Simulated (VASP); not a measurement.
# LaZn (Pm-3m) in VASP: single point with r2SCAN

Aim: the single point of LaZn with r2SCAN.

All numbers are computed with VASP 6.6.1; they aren't measurements. Logs are shortened: lines on timing, memory, paths and dates and some standing lists are left out, and cuts for length are marked.

## Step 1: The cell of the first run

It takes space group Pm-3m (No. 221, cubic). Conventional cell: a = 3.688 Å, b = 3.688 Å, c = 3.688 Å, α = 90.00°, β = 90.00°, γ = 90.00°. Within 4.2 Å of Zn (site symmetry m-3m) lie 8 La at 3.19 Å and 6 Zn at 3.69 Å. La (site symmetry m-3m) has 8 Zn at 3.19 Å and 6 La at 3.69 Å within 4.2 Å.

## Step 2: Single point, r2SCAN

The input, POSCAR:

```
LaZn
1.0
    3.6878920000      0.0000000000      0.0000000000
    0.0000000000      3.6878920000      0.0000000000
    0.0000000000      0.0000000000      3.6878920000
Zn La
1 1
Direct
    0.0000000000      0.0000000000      0.0000000000
    0.5000000000      0.5000000000      0.5000000000
```

The input, INCAR.step1:

```
PREC     = Accurate       # precision mode
ENCUT    = 550            # plane-wave cutoff, eV
ISMEAR   = 1              # smearing method
SIGMA    = 0.0343         # smearing width, eV
LREAL    = F              # projectors in reciprocal space
LASPH    = T              # aspherical terms in the spheres
NELM     = 200            # most SCF steps
NBANDS   = 18             # bands
GGA      = PE             # functional
ALGO     = Normal         # electronic algorithm
EDIFF    = 1E-5           # SCF threshold, eV
LWAVE    = T              # write WAVECAR
LCHARG   = F              # write CHGCAR
GGA_COMPAT= F            
LMAXMIX  = 6              # l up to which the mixer works
```

The input, INCAR.step2:

```
PREC     = Accurate       # precision mode
ENCUT    = 550            # plane-wave cutoff, eV
EDIFF    = 1E-6           # SCF threshold, eV
ISMEAR   = 1              # smearing method
SIGMA    = 0.0343         # smearing width, eV
LREAL    = F              # projectors in reciprocal space
LASPH    = T              # aspherical terms in the spheres
NELM     = 200            # most SCF steps
ALGO     = Normal         # electronic algorithm
ISIF     = 2              # what is computed and relaxed
LWAVE    = F              # write WAVECAR
LCHARG   = T              # write CHGCAR
METAGGA  = R2SCAN         # meta-GGA
LMIXTAU  = T            
LELF     = T              # ELF
LVHAR    = T            
NBANDS   = 18             # bands
ISTART   = 1            
GGA_COMPAT= F            
LMAXMIX  = 6              # l up to which the mixer works
```

The input, KPOINTS:

```
regular mesh
0
Gamma
  7 7 7
```

Potentials or basis: VASP PAW PBE potentials, release 64 (Zn, La).

Run with:

```console
$ cat potpaw_PBE.64/Zn/POTCAR potpaw_PBE.64/La/POTCAR > POTCAR
$ cp INCAR.step1 INCAR
$ mpirun -np 1 vasp_std > vasp.out
$ cp INCAR.step2 INCAR
$ mpirun -np 1 vasp_std > vasp.out
```

OUTCAR:

```text
PREC = Accurate
   ENCUT = 550
   EDIFF = 1E-6
   ISMEAR = 1
   LREAL = F
   LASPH = T
   NELM = 200
   ISIF = 2
   METAGGA = R2SCAN
   ISTART = 1

 ion  position               nearest neighbor table
   1  0.000  0.000  0.000-   2 3.19   2 3.19   2 3.19   2 3.19   2 3.19   2 3.19   2 3.19   2 3.19

   2  0.500  0.500  0.500-   1 3.19   1 3.19   1 3.19   1 3.19   1 3.19   1 3.19   1 3.19   1 3.19

  LATTYP: Found a simple cubic cell.
 ALAT       =     3.6878920000

  Lattice vectors:

 A1 = (   3.6878920000,   0.0000000000,   0.0000000000)
 A2 = (   0.0000000000,   3.6878920000,   0.0000000000)
 A3 = (   0.0000000000,   0.0000000000,   3.6878920000)

Analysis of symmetry for initial positions (statically):
=====================================================================
 Subroutine PRICEL returns:
 Original cell was already a primitive cell.

 Routine SETGRP: Setting up the symmetry group for a
 simple cubic supercell.

 Subroutine GETGRP returns: Found 48 space group operations
 (whereof 48 operations were pure point group operations)
 out of a pool of 48 trial point group operations.

The static configuration has the point symmetry O_h .

Analysis of symmetry for dynamics (positions and initial velocities):
=====================================================================
 Subroutine PRICEL returns:
 Original cell was already a primitive cell.

 Routine SETGRP: Setting up the symmetry group for a
 simple cubic supercell.

 Subroutine GETGRP returns: Found 48 space group operations
 (whereof 48 operations were pure point group operations)
 out of a pool of 48 trial point group operations.

The dynamic configuration has the point symmetry O_h .

 Subroutine INISYM returns: Found 48 space group operations
 (whereof 48 operations are pure point group operations),
 and found     1 'primitive' translations

----------------------------------------------------------------------------------------

                                     Primitive cell

  volume of cell :      50.1573

  direct lattice vectors                    reciprocal lattice vectors
     3.687892000  0.000000000  0.000000000     0.271157615  0.000000000  0.000000000
     0.000000000  3.687892000  0.000000000     0.000000000  0.271157615  0.000000000
     0.000000000  0.000000000  3.687892000     0.000000000  0.000000000  0.271157615

  length of vectors
     3.687892000  3.687892000  3.687892000     0.271157615  0.271157615  0.271157615

  position of ions in fractional coordinates (direct lattice)
     0.000000000  0.000000000  0.000000000
     0.500000000  0.500000000  0.500000000

  ion indices of the primitive-cell ions
   primitive index   ion index
                 1           1
                 2           2

----------------------------------------------------------------------------------------

 KPOINTS: regular mesh

Automatic generation of k-mesh.
 Grid dimensions read from file:
 generate k-points for:    7    7    7

 Generating k-lattice:

  Cartesian coordinates                     Fractional coordinates (reciprocal lattice)
     0.038736802  0.000000000  0.000000000     0.142857143  0.000000000  0.000000000
     0.000000000  0.038736802  0.000000000     0.000000000  0.142857143  0.000000000
     0.000000000  0.000000000  0.038736802     0.000000000  0.000000000  0.142857143

  Length of vectors
     0.038736802  0.038736802  0.038736802

  Shift w.r.t. Gamma in fractional coordinates (k-lattice)
     0.000000000  0.000000000  0.000000000

 Subroutine IBZKPT returns following result:
 ===========================================

 Found     20 irreducible k-points:

 Following reciprocal coordinates:
            Coordinates               Weight
  0.000000  0.000000  0.000000      1.000000
  0.142857  0.000000  0.000000      6.000000
  0.285714  0.000000  0.000000      6.000000
  0.428571  0.000000  0.000000      6.000000
  0.142857  0.142857  0.000000     12.000000
  0.285714  0.142857  0.000000     24.000000
[... 12 lines left out ...]
  0.428571  0.428571  0.285714     24.000000
  0.428571  0.428571  0.428571      8.000000
   k-points           NKPTS =     20   k-points in BZ     NKDIM =     20   number of bands    NBANDS=     18
   number of dos      NEDOS =    301   number of ions     NIONS =      2
   total plane-waves  NPLWV =  21952
   dimension x,y,z NGX =    28 NGY =   28 NGZ =   28
   dimension x,y,z NGXF=    56 NGYF=   56 NGZF=   56
   ions per type =               1   1
   NGX,Y,Z   is equivalent  to a cutoff of  12.62, 12.62, 12.62 a.u.
   NGXF,Y,Z  is equivalent  to a cutoff of  25.24, 25.24, 25.24 a.u.
 SYSTEM =  unknown system
   PREC   = accura    normal or accurate (medium, high low for compatibility)
   ISTART =      1    job   : 0-new  1-cont  2-samecut
   ICHARG =      0    charge: 1-file 2-atom 10-const
   ISPIN  =      1    spin polarized calculation?
   LNONCOLLINEAR =      F non collinear calculations
   LSORBIT =      F    spin-orbit coupling
   LASPH  =      T    aspherical Exc in radial PAW
   ENCUT  =  550.0 eV  40.42 Ry    6.36 a.u.   7.05  7.05  7.05*2*pi/ulx,y,z
   NELM   =    200;   NELMIN=  2; NELMDL=  0     # of ELM steps
   EDIFF  = 0.1E-05   stopping-criterion for ELM
   LREAL  =      F    real-space projection
   EDIFFG = 0.1E-04   stopping-criterion for IOM
   NSW    =      0    number of steps for IOM
   IBRION =     -1    ionic relax: 0-MD 1-quasi-New 2-CG
   NFREE  =      0    steps in history (QN), initial steepest desc. (CG)
   ISIF   =      2    stress and relaxation
   ISYM   =      2    0-nonsym 1-usesym 2-fastsym
   POTIM  = 0.5000    time-step for ionic-motion
   TEBEG  =    0.0;   TEEND  =   0.0 temperature during run
   PSTRESS=    0.0 pullay stress
   NELECT =      23.0000    total number of electrons
   NUPDOWN=      -1.0000    fix difference up-down
   EMIN   =  10.00;   EMAX   =-10.00  energy-range for DOS
   EFERMI =   0.00;   METHOD = LEGACY
   ISMEAR =     1;   SIGMA  =   0.03  broadening in eV -4-tet -1-fermi 0-gaus
   EFERMI_NEDOS =   21; number of points for ismear=-14 and -15
   IALGO  =     38    algorithm
   IMIX   =      4    mixing-type and parameters
     AMIX     =   0.40;   BMIX     =  1.00
     AMIX_MAG =   1.60;   BMIX_MAG =  1.00
  volume/ion in A,a.u.               =      25.08       169.24
  Fermi-wavevector in a.u.,A,eV,Ry     =   1.262426  2.385639 21.683867  1.593719
  Thomas-Fermi vector in A             =   2.395835
   LORBIT       =      0    0 simple, 1 ext, 2 COOP (PROOUT), +10 PAW based schemes
   METAGGA = R2SCAN    functional components
   LHFCALC =     F    Hartree Fock is set to
   AEXX    =    0.0000 exact exchange contribution
   IVDW    =     0    specifies the selected vdW correction
   LEPSILON=     F    determine dielectric tensor
   LRPA    =     F    only Hartree local field effects (RPA)
 non-spin polarized calculation
 Methfessel and Paxton  Order N= 1 SIGMA  =   0.03
  energy-cutoff  :      550.00
  volume of cell :       50.16
 maximum number of plane-waves:      1480
   NGX = 15   NGY = 15   NGZ = 15

 number of electron      23.0000015 magnetization

 Free energy of the ion-electron system (eV)
  ---------------------------------------------------
  ext. energy  EPLUGINS =         0.00000000
  ---------------------------------------------------
  free energy    TOTEN  =       -39.29181157 eV

  energy without entropy =      -39.29199593  energy(sigma->0) =      -39.29187303

 E-fermi :   6.7549     XC(G=0): -11.1170

 val. band max:        6.7453348910   @ k =   0.1429   0.1429   0.1429
 cond. band min:       6.8040731980   @ k =   0.2857   0.2857   0.1429
 fundamental gap:      0.0587383070
 Fermi energy:         6.7548801085

 k-point     1 :       0.0000    0.0000    0.0000
  band No.  band energies     occupation
      1     -27.2342      2.00000
      2     -10.1268      2.00000
      3     -10.1268      2.00000
      4     -10.1268      2.00000
      5      -0.7018      2.00000
      6      -0.7018      2.00000
[... 10 lines left out ...]
     17       9.0767      0.00000
     18       9.0767      0.00000

 k-point     2 :       0.1429    0.0000    0.0000
  band No.  band energies     occupation
      1     -27.2178      2.00000
      2     -10.3308      2.00000
      3     -10.1099      2.00000
      4     -10.1099      2.00000
      5      -0.6910      2.00000
      6      -0.6582      2.00000
[... 10 lines left out ...]
     17       9.0886      0.00000
     18       9.0886      0.00000

 k-point     3 :       0.2857    0.0000    0.0000
  band No.  band energies     occupation
      1     -27.1806      2.00000
      2     -10.7554      2.00000
      3     -10.0716      2.00000
      4     -10.0716      2.00000
      5      -0.6668      2.00000
      6      -0.5648      2.00000
[... 10 lines left out ...]
     17       9.1244      0.00000
     18       9.1244      0.00000

 k-point     4 :       0.4286    0.0000    0.0000
  band No.  band energies     occupation
      1     -27.1503      2.00000
      2     -11.0685      2.00000
      3     -10.0406      2.00000
      4     -10.0406      2.00000
      5      -0.6475      2.00000
      6      -0.5082      2.00000
[... 10 lines left out ...]
     17       9.1545      0.00000
     18       9.1546      0.00000

 k-point     5 :       0.1429    0.1429    0.0000
  band No.  band energies     occupation
      1     -27.2016      2.00000
      2     -10.3308      2.00000
      3     -10.2874      2.00000
      4     -10.0927      2.00000
      5      -0.6678      2.00000
      6      -0.6335      2.00000
[... 10 lines left out ...]
     17       9.0989      0.00000
     18       9.1254      0.00000

 k-point     6 :       0.2857    0.1429    0.0000
  band No.  band energies     occupation
      1     -27.1648      2.00000
      2     -10.7264      2.00000
      3     -10.2585      2.00000
      4     -10.0536      2.00000
      5      -0.6465      2.00000
      6      -0.5520      2.00000
[... 223 lines left out ...]
 k-point    17 :       0.2857    0.2857    0.2857
  band No.  band energies     occupation
      1     -27.0785      2.00000
      2     -10.6092      2.00000
      3     -10.5512      2.00000
      4     -10.5512      2.00000
      5      -0.5886      2.00000
      6      -0.5456      2.00000
[... 10 lines left out ...]
     17       9.2893      0.00000
     18       9.4286      0.00000

 k-point    18 :       0.4286    0.2857    0.2857
  band No.  band energies     occupation
      1     -27.0501      2.00000
      2     -10.8544      2.00000
      3     -10.5347      2.00000
      4     -10.5092      2.00000
      5      -0.6012      2.00000
      6      -0.5596      2.00000
[... 10 lines left out ...]
     17       9.3383      0.00000
     18       9.3901      0.00000

 k-point    19 :       0.4286    0.4286    0.2857
  band No.  band energies     occupation
      1     -27.0221      2.00000
      2     -10.8026      2.00000
      3     -10.7951      2.00000
      4     -10.4784      2.00000
      5      -0.5802      2.00000
      6      -0.5471      2.00000
[... 10 lines left out ...]
     17       9.3787      0.00000
     18       9.4089      0.00000

 k-point    20 :       0.4286    0.4286    0.4286
  band No.  band energies     occupation
      1     -26.9945      2.00000
      2     -10.7558      2.00000
      3     -10.7485      2.00000
      4     -10.7485      2.00000
      5      -0.5402      2.00000
      6      -0.5151      2.00000
[... 10 lines left out ...]
     17       9.4030      0.00000
     18       9.4217      0.00000

------------------------ aborting loop because EDIFF is reached ----------------------------------------

  FORCE on cell =-STRESS in cart. coord.  units (eV):
  Direction    XX          YY          ZZ          XY          YZ          ZX
  --------------------------------------------------------------------------------------
  -------------------------------------------------------------------------------------
  Total        0.9519854      0.9519854      0.9519854     -0.0000000     -0.0000000      0.0000000
  in kB       30.4092916     30.4092916     30.4092916     -0.0000000     -0.0000000      0.0000000
  external PRESSURE =      30.4092916 kB  Pullay stress =       0.0000000 kB

 VOLUME and BASIS-vectors are now :
 -----------------------------------------------------------------------------
  energy-cutoff  :      550.00
  volume of cell :       50.16
      direct lattice vectors                 reciprocal lattice vectors
     3.687892000  0.000000000  0.000000000     0.271157615  0.000000000  0.000000000
     0.000000000  3.687892000  0.000000000     0.000000000  0.271157615  0.000000000
     0.000000000  0.000000000  3.687892000     0.000000000  0.000000000  0.271157615

 POSITION                                       TOTAL-FORCE (eV/Angst)
 -----------------------------------------------------------------------------------
      0.00000      0.00000      0.00000         0.000000      0.000000      0.000000
      1.84395      1.84395      1.84395         0.000000      0.000000      0.000000
 -----------------------------------------------------------------------------------
    total drift:                               -0.000000     -0.000000     -0.000000

  FREE ENERGIE OF THE ION-ELECTRON SYSTEM (eV)
  ---------------------------------------------------
  free  energy   TOTEN  =       -39.2918115733 eV

  energy  without entropy=      -39.2919959295  energy(sigma->0) =      -39.29187303
```

It took 91 s on 1 thread of Intel Xeon 8481C, shared host; peak memory 0.19 GiB.

What came out:

```
Free energy            : -39.2918 eV
Pressure               : 3.0 GPa
Band gap on the k mesh : zero (an odd number of electrons rules out a gap without spin polarisation)
```

Levels at points of the mesh, in eV from the Fermi level:
| k point | band 10 | band 11 | band 12 | band 13 | band 14 | band 15 |
| --- | --- | --- | --- | --- | --- | --- |
| (0.00, 0.00, 0.00) | -6.49 | -0.40 | -0.40 | 2.11 | 2.11 | 2.11 |

Caveat: the cell stands under pressure; the PAW data sets were made with another functional, which shifts forces and pressure a little; spin-orbit coupling is left out, which moves the levels of the heavy elements.

The gap in the log of VASP goes by the Fermi energy; the results here count the filled bands.